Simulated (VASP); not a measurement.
# VASP 6.6.1 run: YSb

INCAR

```
IBRION = -1
ISMEAR = -1
LWAVE = .FALSE.
NSW = 0
NBANDS = 32
LASPH = .TRUE.
GGA = PE
NELM = 87
LCHARG = .FALSE.
PREC = Accurate
ISIF = 2
SIGMA = 0.02
ENCUT = 520
EDIFF = 1E-7
LREAL = .FALSE.
```

KPOINTS

```
KPOINTS created by Atomic Simulation Environment
0
Gamma
6 6 6
0 0 0
```

POSCAR

```
Y  Sb
 1.0000000000000000
     0.0929493591750000    3.4682596703750002    3.4682596703743300
     3.4682596703750002    0.0929493591750000    3.4682596703743300
     3.5612090295000001    3.5612090295000001   -0.0000000000513399
 Y   Sb
   1   1
Cartesian
  0.0000000000002964  0.0000000000002964  0.0411266550773751
  1.7806045147622043  1.7806045147622043  1.6930031800969549
```

The recommended PBE PAW datasets give the neutral cell 16 valence electrons.

Command

```
mpirun -np 1 vasp_std
```

OSZICAR

```
N       E                     dE             d eps       ncg     rms          rms(c)
DAV:   1     0.591627131463E+02    0.59163E+02   -0.58497E+03  2944   0.431E+02
DAV:   2    -0.940000694842E+01   -0.68563E+02   -0.63948E+02  3520   0.117E+02
DAV:   3    -0.128640585472E+02   -0.34641E+01   -0.33865E+01  4112   0.189E+01
DAV:   4    -0.129641045520E+02   -0.10005E+00   -0.99838E-01  3408   0.296E+00
DAV:   5    -0.129659374064E+02   -0.18329E-02   -0.18328E-02  3824   0.430E-01    0.217E+01
DAV:   6    -0.118889377640E+02    0.10770E+01   -0.23484E-01  3352   0.284E+00    0.159E+01
DAV:   7    -0.118501816543E+02    0.38756E-01   -0.25016E-01  3856   0.220E+00    0.485E+00
DAV:   8    -0.118317549026E+02    0.18427E-01   -0.59191E-02  3176   0.130E+00    0.802E-01
DAV:   9    -0.118252054367E+02    0.65495E-02   -0.56738E-03  3288   0.396E-01    0.414E-01
DAV:  10    -0.118251884144E+02    0.17022E-04   -0.12352E-03  3584   0.126E-01    0.511E-01
DAV:  11    -0.118253476284E+02   -0.15921E-03   -0.24525E-04  3392   0.606E-02    0.469E-02
DAV:  12    -0.118253506308E+02   -0.30024E-05   -0.88173E-06  3496   0.126E-02    0.205E-02
DAV:  13    -0.118253524219E+02   -0.17911E-05   -0.83414E-06  3536   0.148E-02    0.223E-02
DAV:  14    -0.118253518700E+02    0.55191E-06   -0.18444E-06  3672   0.541E-03    0.795E-03
DAV:  15    -0.118253516610E+02    0.20901E-06   -0.31105E-07  3824   0.213E-03    0.265E-03
DAV:  16    -0.118253517238E+02   -0.62823E-07   -0.28268E-08  2416   0.676E-04
   1 F= -.11825352E+02 E0= -.11825352E+02  d E =-.126472E-14
```

From OUTCAR

```
k-points           NKPTS =     46   k-points in BZ     NKDIM =     46   number of bands    NBANDS=     32

   NELECT =      16.0000    total number of electrons

   dimension x,y,z NGX =    36 NGY =   36 NGZ =   40
   dimension x,y,z NGXF=    72 NGYF=   72 NGZF=   80

  energy-cutoff  :      520.00
  volume of cell :       83.38
      direct lattice vectors                 reciprocal lattice vectors
     0.092949359  3.468259670  3.468259670    -0.148134528  0.148134528  0.144164523
     3.468259670  0.092949359  3.468259670     0.148134528 -0.148134528  0.144164523
     3.561209030  3.561209030 -0.000000000     0.140401756  0.140401756 -0.144164523

 k-points in reciprocal lattice and weights: KPOINTS created by Atomic Simulation Env
   0.00000000  0.00000000  0.00000000       0.005
   0.16666667 -0.00000000 -0.00000000       0.019
   0.33333333 -0.00000000  0.00000000       0.019
   0.50000000 -0.00000000 -0.00000000       0.009
   0.16666667  0.16666667  0.00000000       0.009
   0.33333333  0.16666667 -0.00000000       0.019
   0.50000000  0.16666667  0.00000000       0.019
  -0.33333333  0.16666667 -0.00000000       0.019
   ...

 E-fermi :   2.4339

 k-point     1 :       0.0000    0.0000    0.0000
  band No.  band energies     occupation
      1     -40.7081      2.00000
      2     -20.6693      2.00000
      3     -20.6674      2.00000
      4     -20.6647      2.00000
      5      -6.2132      2.00000
      6       1.0536      2.00000
      7       1.1690      2.00000
      8       1.3098      2.00000
      9       4.4227      0.00000
     10       4.4479      0.00000
     11       4.4976      0.00000
     12       7.6929      0.00000
     13       7.8242      0.00000
     14       7.9985      0.00000
     15       8.3908      0.00000
     16       8.8647      0.00000
     17       9.3005      0.00000
     18      11.3541      0.00000
     19      12.2538      0.00000
     20      12.3516      0.00000
     21      12.6305      0.00000
     22      13.9850      0.00000
     23      14.0353      0.00000
     24      14.2754      0.00000
     25      18.3748      0.00000
     26      18.8558      0.00000
     27      19.2920      0.00000
     28      21.6166      0.00000
     29      21.7052      0.00000
     30      21.7920      0.00000
     31      22.7819      0.00000
     32      23.4377      0.00000

 ...

  Total        0.1279705      0.1279705      0.0808404     -0.1716911      0.0000000      0.0000000
  in kB        2.4590523      2.4590523      1.5534097     -3.2991777      0.0000000      0.0000000
  external PRESSURE =       2.1571715 kB  Pullay stress =       0.0000000 kB

 POSITION                                       TOTAL-FORCE (eV/Angst)
 -----------------------------------------------------------------------------------
      3.56121      3.56121      0.04113         0.000000      0.000000      0.010949
      1.78060      1.78060      1.69300        -0.000000     -0.000000     -0.010949
 -----------------------------------------------------------------------------------
    total drift:                               -0.000001     -0.000001      0.000293

  FREE ENERGIE OF THE ION-ELECTRON SYSTEM (eV)
  ---------------------------------------------------
  free  energy   TOTEN  =       -11.8253517238 eV

  energy  without entropy=      -11.8253517238  energy(sigma->0) =      -11.82535172
```

It converged. Results: gap between bands v and c on the k mesh 1.28 eV; least direct gap on the k mesh 1.28 eV; pressure 0.2 GPa; largest force 0.01 eV/Å. Band v is the last that the valence electrons fill when counted band by band, and c is the next.

On sound settings PBE gives a gap of 1.28 eV on its mesh and a pressure of 0.2 GPa for the intended cell.

The run took about 48 s on one core of a shared host (Intel Xeon 6975P-C) and held 0.27 GiB at most.
